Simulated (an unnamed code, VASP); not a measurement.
# Cross-check of Ga2Se3 (alpha-Ga2Se3 ferroelectric layer bilayer, AB) between VASP and the unnamed code

Wanted: the spread between two codes on one cell, functional and k mesh. The structure shown is the start of the unnamed-code relaxation below; VASP solves that cell, so the two are compared at the walk's first step.

Method: plane waves, with VASP 6.6.1 beside it; PBE with D4, in the unnamed code.

## 1. The starting structure

The cell holds 10 atoms: 6 Se and 4 Ga. Its edges and angles: a = 3.840 Å, b = 3.840 Å, c = 63.440 Å, α = 90.0°, β = 90.0°, γ = 120.0°. Vacuum lies along c.

## 2. The unnamed code: relaxation, PBE with D4

The unnamed code runs on its default PAW (the set named soft_2) files.

The two programs are compared at the cell with which this relaxation starts, whose forces are those of its first step.

Contents of input.yaml:

```yaml
crystal:
  lattice:
    - [3.84, 0.0, 0.0]
    - [-1.92, 3.3255375505, 0.0]
    - [0.0, 0.0, 63.4402968873]
  atoms:
    - { symbol: Se, position: [0.0, 0.0, 0.3720033032] }
    - { symbol: Ga, position: [0.3333333333, 0.6666666667, 0.3915416108] }
    - { symbol: Se, position: [0.3333333333, 0.6666666667, 0.4296877122] }
    - { symbol: Ga, position: [0.6666666667, 0.3333333333, 0.4558640149] }
    - { symbol: Se, position: [0.0, 0.0, 0.4755675796] }
    - { symbol: Se, position: [0.6666666667, 0.3333333333, 0.5244324204] }
    - { symbol: Ga, position: [0.0, 0.0, 0.543970728] }
    - { symbol: Se, position: [0.0, 0.0, 0.5821168294] }
    - { symbol: Ga, position: [0.3333333333, 0.6666666667, 0.608293132] }
    - { symbol: Se, position: [0.6666666667, 0.3333333333, 0.6279966968] }
  periodic: [true, true, false]
kpoints:
  mp_grid: { grid: [12, 12, 1] }
hamiltonian:
  xc: pbe
  dispersion: d4
scf:
  occupations: { method: fermi_dirac, width: 0.05 }
  convergence: { dr2_threshold: 1.0e-09 }
relax:
  f_tol: 0.004
  max_steps: 90
  cell: {}
output:
  write_potential: true
  write_density: true
  volumetric_format: npy
```

On the command line:

```sh
$ dft run input.yaml --threads 4 --pin off --max-ram 12288MiB --backend cpu --events-out ev --progress --plain --runs-dir out
```

Numbers of over 12 decimals in the logs are rounded to 6 here.

The program printed:

```text
Warning: relax.cell: scf.convergence.dr2_threshold = 1e-9 eV is looser than the 1.4523206452e-10 eV advised for a relaxation that steers and ends on the stress (1e-10 eV for each atom of the cell: 10, times the square of relax.cell.stress_2d_tol = 0.05 N/m over 26.2 Å (the atoms' height at the walk's start and 5 Å past either face), 1.905e-2 GPa, over a crystal's default 0.05). What an SCF threshold leaves in a stress goes as its square root, and in the free energy as the threshold itself, and one threshold admits the most on a small cell: [figures from the program's tests cut] Set scf.convergence.dr2_threshold to 1.4523206452e-10 eV or tighter. [rest of the remark cut]
Engine: dft, x86_64-unknown-linux-gnu
Pseudopotentials: kind: paw
Pseudopotential: Se, paw, valence charge 16, recommended cutoff 420 eV (normal), Se.paw
Pseudopotential: Ga, paw, valence charge 13, recommended cutoff 420 eV (normal), Ga.paw
Functional definition: PBE
  parameter kappa = 0.804
  parameter beta = 0.066725
  exchange = pbe_x(kappa = kappa, mu = beta*pi^2/3)
  correlation = pbe_c(beta = beta)
Crystal: 10 atoms, lattice volume = 810.137 Å³
Basis set: ecut = 420 eV, 15765 PW (Γ), exchange–correlation on 54×54×864 points (8 copies of the dense FFT grid, shifted against one another)
Bands: 89, of which v1, the nominal top of the filled ones, is band 74 counted from 1 (73 counted from 0)
Symmetry: 6 space group operations
Space group: P3m1 (ITA 156), of the structure as read, at distance tolerance 9.3e-5 Å
k-points: 19 of 144 (time reversal used)
Non-local potential: Se, projectors of the file, l = 0: 2, l = 1: 2, l = 2: 3, l = 3: 1
Non-local potential: Ga, projectors of the file, l = 0: 2, l = 1: 2, l = 2: 3, l = 3: 1
PAW form: soft (Blöchl's): semilocal exchange-correlation on the pseudo side does not see the compensation charge
PAW one-centre angular grid: Se, 590 points (default); XC on 64 Gauss nodes
PAW one-centre angular grid: Ga, 590 points (default); XC on 64 Gauss nodes
Initial density: superposition of atomic densities (neutral atoms: chi_scale 0, normalization atom), corrected by the library's trained network
Initial wavefunctions: pseudopotential atomic-orbital guess
Functional: x = pbe(κ = 0.804, μ = 0.219515), c = pbe(β = 0.066725)
SCF iter   1: F=—  HF=-47955.049987 eV  |F-HF|=—  |Δ(HF+E_count)|=         —  Δρ=1.40e-3  dr2=6.00e-1  ethr=1.77e-3  ⟨swp⟩=9.3  Hψ=7451  notcnv=0  defer=73
preconditioner: auto → Resta (q_TF=auto, 2.055 Å⁻¹)  ε∞=1.8  [insulator: Δε(μ)=0.741 eV  Ē_g=13.983 eV  σ=0.050 eV  W_gap=1.00  n_scr=142 (ndim 8)  ℏωp=12.2 eV  f_vac=0.692  D(μ)=0.00/eV (n_scr^D=0)  ε∞_Penn≈1.8  vacuum switching on, ρ_ref=1.4e-2 e/Å³]
SCF iter   2: F=—  HF=-47957.413090 eV  |F-HF|=—  |Δ(HF+E_count)|=    2.36e0  Δρ=2.27e-2  dr2=5.30e2  ethr=4.05e-4  ⟨swp⟩=4.2  Hψ=3001  notcnv=0  defer=142  recentre
preconditioner: auto → LDOS  [metal: Δε(μ)=0.054 eV  Ē_g=13.536 eV  σ=0.050 eV  W_gap=0.25  n_scr=142 (ndim 8)  ℏωp=12.2 eV  f_vac=0.692  D(μ)=5.45/eV (n_scr^D=22)  β→1.0]
SCF iter   3: F=—  HF=-47955.029492 eV  |F-HF|=—  |Δ(HF+E_count)|=    2.38e0  Δρ=9.90e-4  dr2=4.64e-1  ethr=4.05e-4  ⟨swp⟩=3.9  Hψ=2574  notcnv=0  defer=124
SCF iter   4: F=—  HF=-47955.017081 eV  |F-HF|=—  |Δ(HF+E_count)|=   1.24e-2  Δρ=7.21e-4  dr2=3.12e-1  ethr=3.13e-4  ⟨swp⟩=1.8  Hψ=2089  notcnv=0  defer=118
SCF iter   5: F=—  HF=-47955.009830 eV  |F-HF|=—  |Δ(HF+E_count)|=   7.25e-3  Δρ=5.87e-4  dr2=2.42e-1  ethr=2.11e-4  ⟨swp⟩=2.1  Hψ=1995  notcnv=0  defer=118
SCF iter   6: F=—  HF=-47955.005271 eV  |F-HF|=—  |Δ(HF+E_count)|=   4.56e-3  Δρ=4.77e-4  dr2=1.94e-1  ethr=1.63e-4  ⟨swp⟩=1.5  Hψ=1591  notcnv=0  defer=118
SCF iter   7: F=—  HF=-47955.001974 eV  |F-HF|=—  |Δ(HF+E_count)|=   3.30e-3  Δρ=4.03e-4  dr2=1.58e-1  ethr=1.31e-4  ⟨swp⟩=1.1  Hψ=1723  notcnv=0  defer=127
SCF iter   8: F=—  HF=-47954.998637 eV  |F-HF|=—  |Δ(HF+E_count)|=   3.34e-3  Δρ=3.67e-4  dr2=1.32e-1  ethr=1.06e-4  ⟨swp⟩=1.1  Hψ=1676  notcnv=0  defer=136
SCF iter   9: F=—  HF=-47954.996110 eV  |F-HF|=—  |Δ(HF+E_count)|=   2.53e-3  Δρ=3.32e-4  dr2=1.13e-1  ethr=8.93e-5  ⟨swp⟩=1.1  Hψ=1678  notcnv=0  defer=144
SCF iter  10: F=—  HF=-47954.993807 eV  |F-HF|=—  |Δ(HF+E_count)|=   2.30e-3  Δρ=3.16e-4  dr2=8.81e-2  ethr=7.61e-5  ⟨swp⟩=1.1  Hψ=1560  notcnv=0  defer=144
[...]
WARN: The output density's exchange-correlation potential varies sharply where the density is thin. Do not read a vacuum level from v_tot or v_xc, or from such a field of the output density. On a cell that repeats whose density bears no net charge and no dipole along the vacuum's axis use v_es (v_loc + v_h of the components); under efield.dipole_correction with no amplitude use v_es + v_field, which holds any externa [...]
SCF converged after 6 iterations
Free energy (F): -47955.241176 eV
Harris-Foulkes:  -47955.241176 eV  (|F-HF|=1.37e-9)
Internal energy: -47955.237040 eV  (E = F + TS)
E sigma→0 (E₀):  -47955.239108 eV
Entropy (-TS):   -0.004135 eV (-0.414 meV/atom)
Fermi energy:    -4.849330 eV
--- Per-component energies (eV) ---
  E_band       = -4489.777628
  E_kinetic    = 1174.184345
  E_local      = -1585671.473633  (includes V_loc(G=0)·N_el)
  E_nonlocal   = -1868.259589
  E_hartree    = 791520.530794
  E_xc         = -899.640976
  E_vxc        = -818.719422  (∫ρ·V_xc dr)
  E_paw        = -19432.051596  (= ΣΔE_a)
  E_vpaw       = -346.555520  (= ΣTr[D̂ρ^β])
  E_aug_tail   = -0.004051  (compensation charges beyond the density's cutoff)
  E_ewald      = 767225.192707
  E_disp       = -3.715042  (pairwise vdW)
  E_smearing   = -0.004135  (= −TS)
  E_closure    = -0.000000  (closes the sum)
  Σ components = -47955.241176   (vs F -47955.241176, Δ=0.00e0)
--- Forces (eV/Å), atoms counted from 1 ---
  atom   1  Se     0.00000000    -0.00000000     0.00029411
  atom   2  Ga     0.00000000     0.00000000     0.00047371
  atom   3  Se     0.00000000    -0.00000000    -0.00035410
  atom   4  Ga    -0.00000000     0.00000000     0.00087257
  atom   5  Se     0.00000000     0.00000000    -0.00061706
  atom   6  Se     0.00000000    -0.00000000    -0.00042439
  atom   7  Ga     0.00000000     0.00000000    -0.00000128
  atom   8  Se     0.00000000    -0.00000000    -0.00040637
  atom   9  Ga     0.00000000     0.00000000     0.00079510
  atom  10  Se     0.00000000     0.00000000    -0.00063346
  max |Σ_I F_I| component: 1.18e-6 eV/Å
--- 2D stress c σ (N/m, compression-positive) ---
        0.011697       0.000000       0.000000
        0.000000       0.011697       0.000000
        0.000000       0.000000       0.000000
  P = ½ c Tr σ = 0.0117 N/m
--- Band table (eV; the first three rows and the last of 19) ---
  k-point 0: bands = [... 70 lower, -5.3083, -5.3083, -5.1772, -5.1772, -4.7866, -4.0176, -3.2946, -2.8770, ... 11 higher]
  k-point 1: bands = [... 70 lower, -5.9314, -5.6189, -5.3998, -5.0167, -4.3308, -3.5315, -3.0369, -2.4647, ... 11 higher]
  k-point 2: bands = [... 70 lower, -6.0566, -5.9094, -5.8971, -4.9726, -3.8466, -3.1220, -2.8961, -2.2199, ... 11 higher]
  k-point 18: bands = [... 70 lower, -7.4765, -7.0753, -6.4658, -5.5377, -3.9042, -3.4131, -3.0049, -2.4089, ... 11 higher]
  the weakly bound empty levels are not read free of the cell's end (no_gap_told)
--- Relaxed structure (6 steps of the walk, 6 accepted, 1 SCFs on fresh bases) ---
  F+E_penalty+E_count = -47955.24117554 eV   max|allowed force component| = 8.727e-4 eV/Å   (the final SCF, on the basis selected at the relaxed cell)
  cell:  # Å, volume = 785.0382 Å³
    - [3.780049, 0.0, 0]
    - [-1.890025, 3.273619, 0]
    - [0, 0, 63.4402968873]
  atoms:
    - { symbol: Se, position: [0, 0, 0.376409] }
    - { symbol: Ga, position: [0.333333, 0.666667, 0.394619] }
    - { symbol: Se, position: [0.333333, 0.666667, 0.431482] }
    - { symbol: Ga, position: [0.666667, 0.333333, 0.456407] }
    - { symbol: Se, position: [0, 0, 0.476216] }
    - { symbol: Se, position: [0.666667, 0.333333, 0.524691] }
    - { symbol: Ga, position: [0, 0, 0.542798] }
    - { symbol: Se, position: [0, 0, 0.579686] }
    - { symbol: Ga, position: [0.333333, 0.666667, 0.604655] }
    - { symbol: Se, position: [0.666667, 0.333333, 0.624510] }
```

Run time: 3.4 min. Hardware: 4 threads of Intel Xeon Platinum 8488C (Sapphire Rapids), shared host; peak memory 2.4 GiB.

Reading the cycles: dr2 is the Hartree energy of the density residual (eV), the measure of convergence; HF is the Harris–Foulkes estimate of the energy, which meets the free energy F at convergence.

## 3. VASP: single point, PBE with D4, start cell

The same cell, functional, mesh and smearing now go to VASP, with its own data sets.

Lines of VASP's logs that name or quote its potential files are left out.

Contents of INCAR:

```
SYSTEM = Ga2Se3
PREC = Accurate
ENCUT = 400
EDIFF = 1E-06
NELM = 120
ISMEAR = -1
SIGMA = 0.05
LREAL = .FALSE.
ALGO = Normal
GGA = PE
IVDW = 13
NBANDS = 54
LORBIT = 11
LWAVE = .FALSE.
LCHARG = .FALSE.
ISIF = 2
LDIPOL = .TRUE.
IDIPOL = 3
DIPOL = 0.5 0.5 0.501
LVHAR = .TRUE.
LASPH = .TRUE.
GGA_COMPAT = .FALSE.
EFERMI = MIDGAP
NELMDL = -8
KPAR = 2
```

Contents of POSCAR:

```
Ga2Se3
1.0
    3.8400000000      0.0000000000      0.0000000000
   -1.9200000000      3.3255380000      0.0000000000
    0.0000000000      0.0000000000     63.4402970000
Se Ga
6 4
Direct
    0.0000000000      0.0000000000      0.3720033026
    0.3333332832      0.6666665664      0.4296877110
    0.0000000000      0.0000000000      0.4755675718
    0.6666667168      0.3333334336      0.5244324124
    0.0000000000      0.0000000000      0.5821168208
    0.6666667168      0.3333334336      0.6279966974
    0.3333332832      0.6666665664      0.3915416096
    0.6666667168      0.3333334336      0.4558640071
    0.0000000000      0.0000000000      0.5439707194
    0.3333332832      0.6666665664      0.6082931327
```

Contents of KPOINTS:

```
Automatic mesh
0
Gamma
12 12 1
0 0 0
```

The projector-augmented-wave data sets are Se and Ga_d (PBE family, release 64).

On the command line:

```sh
$ mpirun -np 2 vasp_std
```

The program printed:

```text
[banner, memory and clock lines left out]
running    2 mpi-ranks, on    1 nodes
 distrk:  each k-point on    1 cores,    2 groups
 distr:  one band on    1 cores,    1 groups

 POSCAR found type information on POSCAR SeGa
 POSCAR found :  2 types and      10 ions
 LDA part: xc-table for (Slater+PW92), standard interpolation
|                                                                             |
|           W    W    AA    RRRRR   N    N  II  N    N   GGGG   !!!           |
|           W    W   A  A   R    R  NN   N  II  NN   N  G    G  !!!           |
|           W    W  A    A  R    R  N N  N  II  N N  N  G       !!!           |
|           W WW W  AAAAAA  RRRRR   N  N N  II  N  N N  G  GGG   !            |
|           WW  WW  A    A  R   R   N   NN  II  N   NN  G    G                |
|           W    W  A    A  R    R  N    N  II  N    N   GGGG   !!!           |
|                                                                             |
|     One of the lattice vectors is very long (>50 A), but AMIN is rather     |
|     large. This can spoil convergence since charge sloshing might occur     |
|     along the long lattice vector. If problems with convergence are         |
|     observed, try to decrease AMIN to a smaller value (e.g. 0.01).          |
|     Note: This warning only applies if the self-consistency cycle is        |
|     used.                                                                   |
|                                                                             |

 POSCAR, INCAR and KPOINTS ok, starting setup
 FFT: planning ... GRIDC
 FFT: planning ... GRID_SOFT
 FFT: planning ... GRID
 WAVECAR not read
 entering main loop
       N       E                     dE             d eps       ncg     rms          rms(c)
DAV:   1     0.622431222266E+03    0.62243E+03   -0.32237E+04  2556   0.117E+03
DAV:   2     0.517500318552E+02   -0.57068E+03   -0.55803E+03  2766   0.285E+02
DAV:   3    -0.333922188832E+02   -0.85142E+02   -0.83694E+02  2618   0.112E+02
DAV:   4    -0.384886676113E+02   -0.50964E+01   -0.50718E+01  2788   0.315E+01
DAV:   5    -0.385776968841E+02   -0.89029E-01   -0.88912E-01  2760   0.421E+00
DAV:   6    -0.385805504134E+02   -0.28535E-02   -0.28529E-02  3112   0.700E-01
DAV:   7    -0.385806079976E+02   -0.57584E-04   -0.57578E-04  2776   0.908E-02
DAV:   8    -0.385806091246E+02   -0.11270E-05   -0.11272E-05  2680   0.127E-02    0.779E+00
DAV:   9    -0.375726830188E+02    0.10079E+01   -0.18863E+00  3024   0.267E+01    0.504E+00
DAV:  10    -0.375891859677E+02   -0.16503E-01   -0.22439E+00  2472   0.843E+00    0.142E+00
DAV:  11    -0.375475512928E+02    0.41635E-01   -0.45310E-01  2616   0.801E+00    0.777E-01
DAV:  12    -0.375479143621E+02   -0.36307E-03   -0.18305E-01  2638   0.325E+00    0.272E-01
DAV:  13    -0.375405622845E+02    0.73521E-02   -0.72403E-02  2600   0.226E+00    0.169E-01
DAV:  14    -0.375414352020E+02   -0.87292E-03   -0.16845E-02  2418   0.594E-01    0.107E-01
[...]
DAV:  23    -0.375420004804E+02   -0.25047E-04   -0.13996E-06  1840   0.571E-03    0.186E-03
DAV:  24    -0.375420299980E+02   -0.29518E-04   -0.16392E-06  1612   0.311E-03    0.849E-04
DAV:  25    -0.375420410412E+02   -0.11043E-04   -0.27970E-07  1522   0.210E-03    0.389E-04
DAV:  26    -0.375420452736E+02   -0.42324E-05   -0.66850E-08  1390   0.123E-03    0.350E-04
DAV:  27    -0.375420503116E+02   -0.50379E-05   -0.73140E-08  1426   0.977E-04    0.229E-04
DAV:  28    -0.375420519549E+02   -0.16433E-05   -0.29427E-08  1370   0.725E-04    0.161E-04
DAV:  29    -0.375420530517E+02   -0.10968E-05   -0.16716E-08  1308   0.492E-04    0.715E-05
DAV:  30    -0.375420536238E+02   -0.57209E-06   -0.14152E-08  1410   0.402E-04
   1 F= -.41046239E+02 E0= -.41044796E+02  d E =-.288659E-02
```

[end of part 1 of 2]

[Lines on the potential files, build, host, timing and source positions are cut from VASP's logs without a mark.]

[Logs are printed without paths, hosts, clocks, repeated set-up lines and the standing remarks that a program may print on its own settings, such as how far it seeks lower states.]

[Hosts, paths, dates, database ids (printed as entryN), source tags and the programs' standing remarks are cut or masked in the printed files.]

[VASP runs that did not converge can be left out without a line of their own.]
